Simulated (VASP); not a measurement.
Method: PBE GGA with D4 dispersion, VASP's PBE PAW potentials (set 64) (plane waves; VASP).

VASP input:

### POSCAR
```
Li2S
1
    0.0000000000     2.8193823647     2.8193823647
    2.8193823647     0.0000000000     2.8193823647
    2.8193823647     2.8193823647     0.0000000000
Li S
2 1
Direct
  0.2500000000   0.2500000000   0.2500000000
  0.7500000000   0.7500000000   0.7500000000
  0.0000000000   0.0000000000   0.0000000000
```

INCAR:
```
ALGO  =  Normal
EDIFF  =  1E-7
ENCUT  =  520
GGA  =  PE
ISIF  =  2
ISMEAR  =  0
IVDW  =  13
LASPH  =  .TRUE.
LCHARG  =  .FALSE.
LREAL  =  .FALSE.
LWAVE  =  .FALSE.
NELM  =  100
PREC  =  Accurate
SIGMA  =  0.05
SYSTEM  =  Li2S
```

**KPOINTS**
```
Automatic mesh
0
gamma
 7 7 7
0 0 0
```

POTCAR, in this order: Li_sv S (PBE.64 set). Program: vasp_std.

What VASP printed:

**OSZICAR**
```
       N       E                     dE             d eps       ncg     rms          rms(c)
DAV:   1     0.403505501757E+02    0.40351E+02   -0.57217E+03   400   0.117E+03
DAV:   2    -0.591170843271E+01   -0.46262E+02   -0.43700E+02   492   0.199E+02
DAV:   3    -0.120565000034E+02   -0.61448E+01   -0.61236E+01   732   0.565E+01
DAV:   4    -0.122815447959E+02   -0.22504E+00   -0.22479E+00   590   0.134E+01
DAV:   5    -0.122883165080E+02   -0.67717E-02   -0.67707E-02   598   0.183E+00    0.394E+00
DAV:   6    -0.119930446350E+02    0.29527E+00   -0.65645E-01   440   0.369E+00    0.303E+00
DAV:   7    -0.119777620984E+02    0.15283E-01   -0.19609E-01   568   0.220E+00    0.182E+00
DAV:   8    -0.119881779316E+02   -0.10416E-01   -0.30437E-02   516   0.124E+00    0.554E-01
DAV:   9    -0.119875463165E+02    0.63162E-03   -0.21280E-03   514   0.263E-01    0.203E-01
DAV:  10    -0.119881308187E+02   -0.58450E-03   -0.12382E-03   432   0.220E-01    0.107E-01
DAV:  11    -0.119881230822E+02    0.77365E-05   -0.62623E-05   598   0.578E-02    0.273E-02
DAV:  12    -0.119881283896E+02   -0.53074E-05   -0.10965E-05   440   0.229E-02    0.777E-03
DAV:  13    -0.119881281404E+02    0.24920E-06   -0.30457E-07   610   0.577E-03    0.508E-03
DAV:  14    -0.119881280868E+02    0.53554E-07   -0.77461E-08   376   0.265E-03
   1 F= -.12328864E+02 E0= -.12328864E+02  d E =-.401977E-17
```

**OUTCAR**
```
------------------------ aborting loop because EDIFF is reached ----------------------------------------
  Edisp (eV):   -0.34074
  FORCE on cell =-STRESS in cart. coord.  units (eV):
  Direction    XX          YY          ZZ          XY          YZ          ZX
  --------------------------------------------------------------------------------------
  Total       0.00172     0.00172     0.00172     0.00000     0.00000     0.00000
  in kB       0.06149     0.06149     0.06149     0.00000     0.00000     0.00000
  external pressure =        0.06 kB  Pullay stress =        0.00 kB
  volume of cell :       44.82
      direct lattice vectors                 reciprocal lattice vectors
     0.000000000  2.819382365  2.819382365    -0.177343806  0.177343806  0.177343806
     2.819382365  0.000000000  2.819382365     0.177343806 -0.177343806  0.177343806
     2.819382365  2.819382365  0.000000000     0.177343806  0.177343806 -0.177343806
 POSITION                                       TOTAL-FORCE (eV/Angst)
 -----------------------------------------------------------------------------------
      1.40969      1.40969      1.40969        -0.000000      0.000000      0.000000
      4.22907      4.22907      4.22907        -0.000000     -0.000000     -0.000000
      0.00000      0.00000      0.00000         0.000000      0.000000      0.000000
 -----------------------------------------------------------------------------------
    total drift:                                0.000000     -0.000000      0.000000
  FREE ENERGIE OF THE ION-ELECTRON SYSTEM (eV)
  ---------------------------------------------------
  free  energy   TOTEN  =       -12.3288643608 eV

  energy  without entropy=      -12.3288643608  energy(sigma->0) =      -12.32886436
```
(Selected blocks of OUTCAR.)

OUTCAR:
```
 val. band max:        1.6601515412   @ k =   0.0000   0.0000   0.0000

 cond. band min:       5.1793538093   @ k =   0.4286   0.4286   0.0000


 Fermi energy:         1.9418782185

 k-point     1 :       0.0000    0.0000    0.0000
  band No.  band energies     occupation
      1     -42.4623      2.00000
      2     -42.4141      2.00000
      3      -9.4471      2.00000
      4       1.6601      2.00000
      5       1.6602      2.00000
      6       1.6602      2.00000
      7       6.0978      0.00000
      8       7.9031      0.00000
      9       7.9031      0.00000
     10       7.9031      0.00000

 k-point     2 :       0.1429    0.0000    0.0000
  band No.  band energies     occupation
      1     -42.4597      2.00000
      2     -42.4162      2.00000
      3      -9.3703      2.00000
      4       0.8912      2.00000
      5       1.5427      2.00000
      6       1.5427      2.00000
      7       6.6238      0.00000
      8       8.2070      0.00000
      9       8.2071      0.00000
     10       8.3929      0.00000

 k-point     3 :       0.2857    0.0000    0.0000
  band No.  band energies     occupation
      1     -42.4525      2.00000
      2     -42.4225      2.00000
      3      -9.1833      2.00000
      4      -0.3812      2.00000
      5       1.3120      2.00000
      6       1.3120      2.00000
      7       7.3504      0.00000
      8       8.4848      0.00000
      9       8.4848      0.00000
     10       9.4466      0.00000

 k-point     4 :       0.4286    0.0000    0.0000
  band No.  band energies     occupation
      1     -42.4425      2.00000
      2     -42.4318      2.00000
      3      -9.0159      2.00000
      4      -1.2028      2.00000
      5       1.1520      2.00000
      6       1.1520      2.00000
      7       7.8479      0.00000
      8       8.2935      0.00000
      9       8.2935      0.00000
     10      10.1391      0.00000

 k-point     5 :       0.1429    0.1429    0.0000
...
```

The compound is Li2S in the antifluorite structure. It was relaxed first.
